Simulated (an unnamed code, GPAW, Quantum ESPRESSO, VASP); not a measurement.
**One structure in several programs: Mn3Ge (Fm-3m, 4 atoms in the cell)**

Self-consistent single point.

```xyz
4
Lattice="0.0000 2.8824 2.8824 2.8824 0.0000 2.8824 2.8824 2.8824 0.0000" Properties=species:S:1:pos:R:3 pbc="T T T"
Mn     1.4412     1.4412     1.4412
Mn     4.3237     4.3237     4.3237
Mn     2.8824     2.8824     2.8824
Ge     0.0000     0.0000     0.0000
```
Moments meant for the start (each program seeds them in its own way; μB, in the order of the atoms Mn Mn Mn Ge): 4.0 4.0 4.0 0.0.

Shared settings, as the unnamed code writes them: kpoints.mp_grid.grid = 7 7 7; scf.occupations.method = fermi_dirac; scf.occupations.width = 0.1 eV. Potentials and cutoffs stand in the table.

| code | model | pressure (GPa) | size of the net moment (μB/atom) | cutoff |
|---|---|---|---|---|
| VASP | PBEsol, VASP's PBE PAW potentials (set 64) | -11.11 | 0.26 | 300 eV |
| GPAW | PBEsol, GPAW PAW datasets PBEsol (made by gpaw-setup) | -8.53 | 0.26 | 850 eV |
| unnamed code | PBEsol, PAW files made with PBE | -10.05 | 0.26 | default |
| Quantum ESPRESSO | PBEsol, SSSP 1.1.2 efficiency (PBE) pseudopotentials | -9.95 | 0.26 | 50 Ry |

On the unnamed code's run: the magnetic order is the one reached from the typed start; others were not searched systematically. The program warned that a starting moment was not kept.

The spread over the programs that give each value: pressure within 2.58 GPa; size of the net moment within 0.00 μB/atom.

The unnamed code's pressure is given at a fixed set of plane waves, as the other plane-wave codes print theirs; with its correction for the finite basis it is -9.77 GPa (the shift of 0.29 GPa shows how far the cutoff is from converged). In the pressure, VASP (by 1.11) and GPAW (by 1.47) lie more than 1 GPa from the median of the plane-wave programs.

VASP's run is marked for a possible Pulay error in its stress at this cutoff; no cutoff test was made.

The starting cell comes from a database of computed structures (which also holds hypothetical and non-ambient phases and stackings), without a prior relaxation at this level.

Left out of this page: Elk and FLEUR (failed or unconverged); SIESTA (not drawn, or without a comparable value).

Keys are those of the unnamed code.
